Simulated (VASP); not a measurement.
All values below come from PBEsol GGA, VASP's PBE PAW potentials (set 64) (plane waves; VASP).

The input files of a VASP run:

### POSCAR
```
Be
1.0
  1.0790993843  -1.8690547694   0.0000000000
  1.0790993843   1.8690547694   0.0000000000
  0.0000000000   0.0000000000   3.4234637946
Be
2
Cart
  1.0790993843   0.6230195025   0.8558659486
  1.0790993843  -0.6230195025   2.5675978459
```

### INCAR
```
ALGO=Normal
EDIFF=1E-6
EDIFFG=-0.02
ENCUT=500
GGA=PS
IBRION=2
ISIF=3
ISMEAR=1
LASPH=.TRUE.
LCHARG=.FALSE.
LREAL=.FALSE.
LWAVE=.FALSE.
NELM=100
NSW=40
PREC=Accurate
PSTRESS=300
SIGMA=0.1
SYSTEM=Be
```

**KPOINTS**
```
Automatic mesh
0
Gamma
19 19 11
0 0 0
```

POTCAR, in this order: Be (PBE.64 set). Program: vasp_std.

The resulting files:

File OUTCAR:
```
 ion  position               nearest neighbor table
   1  0.333  0.667  0.250-   2 2.12   2 2.12   2 2.12   2 2.12   2 2.12   2 2.12
   2  0.667  0.333  0.750-   1 2.12   1 2.12   1 2.12   1 2.12   1 2.12   1 2.12
  LATTYP: Found a hexagonal cell.
 ALAT       =     2.1581986035
 C/A-ratio  =     1.5862598507
 Subroutine PRICEL returns:
 Original cell was already a primitive cell.
 Subroutine GETGRP returns: Found 24 space group operations
The static configuration has the point symmetry D_3d.
 The point group associated with its full space group is D_6h.
The dynamic configuration has the point symmetry D_3d.
 Subroutine INISYM returns: Found 24 space group operations
 Subroutine IBZKPT returns following result:
 Found    240 irreducible k-points:

 Following reciprocal coordinates:
            Coordinates               Weight
  0.000000  0.000000  0.000000      1.000000
  0.052632  0.000000  0.000000      6.000000
  0.105263  0.000000  0.000000      6.000000
  0.157895  0.000000  0.000000      6.000000
  0.210526  0.000000  0.000000      6.000000
  0.263158  0.000000  0.000000      6.000000
  0.315789  0.000000  0.000000      6.000000
  0.368421  0.000000  0.000000      6.000000
  0.421053  0.000000  0.000000      6.000000
  0.473684  0.000000  0.000000      6.000000
  0.052632  0.052632  0.000000      6.000000
  0.105263  0.052632  0.000000     12.000000
  0.157895  0.052632  0.000000     12.000000
  0.210526  0.052632  0.000000     12.000000
  0.263158  0.052632  0.000000     12.000000
  0.315789  0.052632  0.000000     12.000000
  0.368421  0.052632  0.000000     12.000000
  0.421053  0.052632  0.000000     12.000000
  0.473684  0.052632  0.000000      6.000000
  0.105263  0.105263  0.000000      6.000000
  0.157895  0.105263  0.000000     12.000000
  0.210526  0.105263  0.000000     12.000000
  0.263158  0.105263  0.000000     12.000000
  0.315789  0.105263  0.000000     12.000000
  0.368421  0.105263  0.000000     12.000000
  0.421053  0.105263  0.000000     12.000000
  0.157895  0.157895  0.000000      6.000000
  0.210526  0.157895  0.000000     12.000000
  0.263158  0.157895  0.000000     12.000000
  0.315789  0.157895  0.000000     12.000000
  0.368421  0.157895  0.000000     12.000000
  0.421053  0.157895  0.000000      6.000000
  0.210526  0.210526  0.000000      6.000000
  0.263158  0.210526  0.000000     12.000000
  0.315789  0.210526  0.000000     12.000000
  0.368421  0.210526  0.000000     12.000000
  0.263158  0.263158  0.000000      6.000000
  0.315789  0.263158  0.000000     12.000000
  0.368421  0.263158  0.000000      6.000000
  0.315789  0.315789  0.000000      6.000000
   k-points           NKPTS =    240   k-points in BZ     NKDIM =    240   number of bands    NBANDS=      6
   number of dos      NEDOS =    301   number of ions     NIONS =      2
   total plane-waves  NPLWV =   7168
   dimension x,y,z NGX =    16 NGY =   16 NGZ =   28
   dimension x,y,z NGXF=    32 NGYF=   32 NGZF=   56
   ions per type =               2
   PREC   = accura    normal or accurate (medium, high low for compatibility)
   ISTART =      0    job   : 0-new  1-cont  2-samecut
   ICHARG =      2    charge: 1-file 2-atom 10-const
   ISPIN  =      1    spin polarized calculation?
   LNONCOLLINEAR =      F non collinear calculations
   LSORBIT =      F    spin-orbit coupling
   INIWAV =      1    electr: 0-lowe 1-rand  2-diag
   ENCUT  =  500.0 eV  36.75 Ry    6.06 a.u.   3.93  3.93  6.24*2*pi/ulx,y,z
   NELM   =    100;   NELMIN=  2; NELMDL= -5     # of ELM steps
   EDIFF  = 0.1E-05   stopping-criterion for ELM
   LREAL  =      F    real-space projection
...
```

**OSZICAR**
```
       N       E                     dE             d eps       ncg     rms          rms(c)
DAV:   1    -0.285330278067E+01   -0.28533E+01   -0.18299E+03  2928   0.540E+02
DAV:   2    -0.791054925113E+01   -0.50572E+01   -0.48397E+01  4470   0.665E+01
DAV:   3    -0.793697960904E+01   -0.26430E-01   -0.26430E-01  3822   0.432E+00
DAV:   4    -0.793701033502E+01   -0.30726E-04   -0.30727E-04  4146   0.114E-01
DAV:   5    -0.793701043351E+01   -0.98489E-07   -0.97149E-07  3762   0.195E-03    0.142E+00
DAV:   6    -0.790557391039E+01    0.31437E-01   -0.46366E-03  3144   0.110E+00    0.869E-01
DAV:   7    -0.789342849882E+01    0.12145E-01   -0.55676E-03  3096   0.108E+00    0.216E-02
DAV:   8    -0.789342132875E+01    0.71701E-05   -0.15329E-05  4518   0.411E-02    0.976E-03
DAV:   9    -0.789342211967E+01   -0.79092E-06   -0.64270E-07  3144   0.709E-03
   1 F= -.53076522E+01 E0= -.53076413E+01  d E =-.530765E+01
       N       E                     dE             d eps       ncg     rms          rms(c)
DAV:   1    -0.775364097341E+01    0.13978E+00   -0.10995E-01  3054   0.465E+00    0.147E-01
DAV:   2    -0.775332385579E+01    0.31712E-03   -0.15128E-04  4488   0.154E-01    0.912E-02
DAV:   3    -0.775316344840E+01    0.16041E-03   -0.81933E-05  3186   0.167E-01    0.322E-03
DAV:   4    -0.775316153042E+01    0.19180E-05   -0.29508E-07  3234   0.846E-03    0.110E-03
DAV:   5    -0.775316103469E+01    0.49574E-06   -0.59619E-08  1836   0.383E-03
   2 F= -.53284932E+01 E0= -.53284899E+01  d E =-.208410E-01
       N       E                     dE             d eps       ncg     rms          rms(c)
DAV:   1    -0.778787126831E+01   -0.34710E-01   -0.46593E-03  3054   0.945E-01    0.312E-02
DAV:   2    -0.778785220723E+01    0.19061E-04   -0.69657E-06  4482   0.324E-02    0.194E-02
DAV:   3    -0.778783790275E+01    0.14304E-04   -0.37413E-06  3096   0.357E-02    0.692E-04
DAV:   4    -0.778783795437E+01   -0.51619E-07   -0.13372E-08  1956   0.184E-03
   3 F= -.53301430E+01 E0= -.53301380E+01  d E =-.224908E-01
       N       E                     dE             d eps       ncg     rms          rms(c)
DAV:   1    -0.779035003409E+01   -0.25121E-02   -0.26459E-05  3066   0.712E-02    0.234E-03
DAV:   2    -0.779034968127E+01    0.35282E-06   -0.38402E-08  2700   0.246E-03
   4 F= -.53301357E+01 E0= -.53301305E+01  d E =-.224835E-01
       N       E                     dE             d eps       ncg     rms          rms(c)
DAV:   1    -0.779008267603E+01    0.26736E-03   -0.50271E-04  3624   0.156E-01    0.839E-03
DAV:   2    -0.779008206025E+01    0.61578E-06   -0.20108E-06  3432   0.135E-02
   5 F= -.53301801E+01 E0= -.53301738E+01  d E =-.444421E-04
```

File OUTCAR:
```
------------------------ aborting loop because EDIFF is reached ----------------------------------------
  FORCE on cell =-STRESS in cart. coord.  units (eV):
  Direction    XX          YY          ZZ          XY          YZ          ZX
  --------------------------------------------------------------------------------------
  Total        2.4451018      2.4451012      2.4417534      0.0000000     -0.0000000      0.0000000
  in kB      298.1950257    298.1949538    297.7866733      0.0000000     -0.0000000      0.0000000
  external PRESSURE =      -1.9411157 kB  Pullay stress =     300.0000000 kB
  volume of cell :       13.14
      direct lattice vectors                 reciprocal lattice vectors
     1.060687466 -1.837164360  0.000000000     0.471392390 -0.272158556 -0.000000000
     1.060687466  1.837164360  0.000000000     0.471392390  0.272158556 -0.000000000
     0.000000000  0.000000000  3.370867502    -0.000000000  0.000000000  0.296659539
 POSITION                                       TOTAL-FORCE (eV/Angst)
 -----------------------------------------------------------------------------------
      1.06069      0.61239      0.84272         0.000000     -0.000000      0.000000
      1.06069     -0.61239      2.52815        -0.000000      0.000000      0.000000
 -----------------------------------------------------------------------------------
    total drift:                               -0.000000     -0.000004      0.000005
  FREE ENERGIE OF THE ION-ELECTRON SYSTEM (eV)
  ---------------------------------------------------
  free  energy   TOTEN  =        -7.7900820602 eV

  energy  without entropy=       -7.7900633092  energy(sigma->0) =       -7.79007581
  enthalpy is  TOTEN    =        -5.3301800995 eV   P V=        2.4599019607

 reached required accuracy - stopping structural energy minimisation
```
(Selected blocks of OUTCAR.)

CONTCAR:
```
Be
   1.00000000000000
     1.0606874656746956   -1.8371643599539205    0.0000000000000000
     1.0606874656746956    1.8371643599539205    0.0000000000000000
     0.0000000000000000    0.0000000000000000    3.3708675024260129
  Be
     2
Direct
     0.3333330000000032    0.6666669999999968    0.2500000000000000
     0.6666669999999968    0.3333330000000032    0.7500000000000000
```

### OUTCAR
```
 val. band max:        8.6020326004   @ k =   0.3158   0.1053   0.0000

 cond. band min:       8.7846375633   @ k =   0.3158   0.3158   0.4545


 Fermi energy:         8.6078280926

 k-point     1 :       0.0000    0.0000    0.0000
  band No.  band energies     occupation
      1      -3.7378      2.00000
      2       3.3599      2.00000
      3      10.2956     -0.00000
      4      27.3109      0.00000
      5      27.3109      0.00000
      6      30.4928      0.00000

 k-point     2 :       0.0526    0.0000    0.0000
  band No.  band energies     occupation
      1      -3.6532      2.00000
      2       3.4795      2.00000
      3      10.3054     -0.00000
      4      26.5286      0.00000
      5      26.6853      0.00000
      6      30.5296      0.00000

 k-point     3 :       0.1053    0.0000    0.0000
  band No.  band energies     occupation
      1      -3.3991      2.00000
      2       3.8378      2.00000
      3      10.3300     -0.00000
      4      24.6169      0.00000
      5      25.4377      0.00000
      6      30.5684      0.00000

 k-point     4 :       0.1579    0.0000    0.0000
  band No.  band energies     occupation
      1      -2.9748      2.00000
      2       4.4342      2.00000
      3      10.3489     -0.00000
      4      22.2605      0.00000
      5      24.1119      0.00000
      6      30.3944      0.00000

 k-point     5 :       0.2105    0.0000    0.0000
  band No.  band energies     occupation
      1      -2.3798      2.00000
      2       5.2666      2.00000
      3      10.3053     -0.00000
      4      19.9242      0.00000
      5      22.8824      0.00000
      6      28.7060      0.00000

 k-point     6 :       0.2632    0.0000    0.0000
  band No.  band energies     occupation
      1      -1.6147      2.00000
      2       6.3319      2.00000
      3      10.0680     -0.00000
      4      17.9448      0.00000
      5      21.8152      0.00000
      6      26.1254      0.00000
...
```

Energy and stress use the plane-wave basis of the starting cell.

The compound is Be in the hcp structure. This run relaxes it under an external pressure of 30 GPa. Symmetry was kept, so distortions that lower it aren't found.
